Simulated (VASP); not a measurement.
All values below come from vdW-DF-cx, VASP's PBE PAW potentials (set 64) (plane waves; VASP).

VASP input:

File KPOINTS:
```
kpoints
0
gamma
8 8 6
```

### POSCAR
```
PtTe2
1
    2.0183315439    -3.4958524016    -0.0000000000
    2.0183315439     3.4958524016     0.0000000000
    0.0000000000     0.0000000000     5.1716246941
Te Pt
2 1
Direct
  0.3333330000   0.6666670000   0.2614619922
  0.6666670000   0.3333330000   0.7385380078
  0.0000000000   1.0000000000   0.0000000000
```

INCAR:
```
# general
SYSTEM  =PtTe2
PREC    =Accurate
ENCUT   =520
LREAL   =.FALSE.
LASPH   =.TRUE.

# electronic loop
EDIFF   =1E-6
NELM    =100
ALGO    =Normal
LMAXMIX =6

# smearing
ISMEAR  =1
SIGMA   =0.1

# functional
GGA     =CX
LUSE_VDW=.TRUE.
AGGAC   =0.0

# ions
IBRION  =2
NSW     =60
ISIF    =3
EDIFFG  =-0.02

# output
LWAVE   =.FALSE.
LCHARG  =.FALSE.
```

POTCAR, in this order: Te Pt (PBE.64 set). Program: vasp_std.

Unless said otherwise, spin-orbit coupling is left out, though it shifts the bands of the heavy elements here.

Task: Predict the energy per atom (σ→0), volume per atom, band gap (on the k-mesh).

Result: 
| Item | Value |
|---|---|
| energy per atom (σ→0) | -2.643 eV/atom |
| band gap (on the k-mesh) | none (metal, semimetal or under 0.01 eV) |
| volume per atom | 24.39 Å³/atom |

OSZICAR:
```
...
DAV:   2    -0.793070863160E+01    0.61979E-02   -0.52168E-02  1549   0.223E+00    0.399E-01
DAV:   3    -0.792899473599E+01    0.17139E-02   -0.46990E-03  1647   0.715E-01    0.114E-01
DAV:   4    -0.792866379519E+01    0.33094E-03   -0.18621E-03  1668   0.250E-01    0.112E-01
DAV:   5    -0.792864624282E+01    0.17552E-04   -0.11250E-04  1801   0.923E-02    0.128E-01
DAV:   6    -0.792864892685E+01   -0.26840E-05   -0.68011E-06  1670   0.228E-02    0.743E-02
DAV:   7    -0.792864157642E+01    0.73504E-05   -0.19624E-05  1584   0.364E-02    0.702E-03
DAV:   8    -0.792864171775E+01   -0.14132E-06   -0.15303E-06   890   0.888E-03
   6 F= -.79286417E+01 E0= -.79288435E+01  d E =-.159923E-02
```

The compound is PtTe2 in the 1T layered structure. This run relaxes it. Symmetry was kept, so distortions that lower it aren't found. The start is the result of an earlier pass.
